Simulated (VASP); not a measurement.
Input:

```cif
data_P4Pd4
_chemical_formula_sum 'P4 Pd4'
_space_group_name_H-M_alt 'Cmcm'
_space_group_IT_number 63
_space_group_name_Hall '-C 2c 2'
_cell_length_a 3.53665
_cell_length_b 10.84844
_cell_length_c 2.98783
_cell_angle_alpha 90.000
_cell_angle_beta 90.000
_cell_angle_gamma 90.000
loop_
_space_group_symop_operation_xyz
  'x, y, z'
  '-x, -y, -z'
  '-x, -y, z+1/2'
  'x, y, -z+1/2'
  'x, -y, -z'
  '-x, y, z'
  '-x, y, -z+1/2'
  'x, -y, z+1/2'
  'x+1/2, y+1/2, z'
  '-x+1/2, -y+1/2, -z'
  '-x+1/2, -y+1/2, z+1/2'
  'x+1/2, y+1/2, -z+1/2'
  'x+1/2, -y+1/2, -z'
  '-x+1/2, y+1/2, z'
  '-x+1/2, y+1/2, -z+1/2'
  'x+1/2, -y+1/2, z+1/2'
loop_
_atom_site_label
_atom_site_type_symbol
_atom_site_symmetry_multiplicity
_atom_site_Wyckoff_symbol
_atom_site_fract_x
_atom_site_fract_y
_atom_site_fract_z
_atom_site_occupancy
P1 P 4 c 0.00000 0.58476 0.25000 1
Pd1 Pd 4 c 0.00000 0.17484 0.75000 1
```
(The calculation used a cell of 4 atoms; values per cell refer to that cell.)

Computed with PBEsol GGA, VASP's PBE PAW potentials (set 64) (plane waves; VASP 6.6.1). Numerical set-up: 480 eV cut-off, 8×8×10 Γ-centred mesh, first-order Methfessel-Paxton smearing of 0.10 eV, potentials P Pd.

Each relaxation starts from this cell; other phases were not tried. The cell is not relaxed at this level: it starts with forces of up to 0.15 eV/Å and a compressive stress of 0.85 GPa along a. The changes below therefore mix the release of these with the effect of pressure, and a growing a at low pressure is no sign of negative compressibility.

### Question
The cell is relaxed at 1 GPa. What happens?

### Answer
The volume per atom goes from 14.33 to 14.24 Å³ (-0.6 %), and the cell becomes a = 3.550 Å, b = 10.770 Å, c = 2.980 Å, α = 90.00°, β = 90.00°, γ = 90.00°, space group Cmcm.

### Question
The cell is relaxed at 5 GPa. What happens?

### Answer
The volume per atom goes from 14.33 to 13.93 Å³ (-2.8 %), and the cell becomes a = 3.522 Å, b = 10.689 Å, c = 2.961 Å, α = β = γ = 90.00°, space group Cmcm.

Failed runs are left out, and for metals the shear rows, which the mesh's noise covers.

The structure was generated: PPd was put into the CrB type (Cmcm), which need not be its known phase.
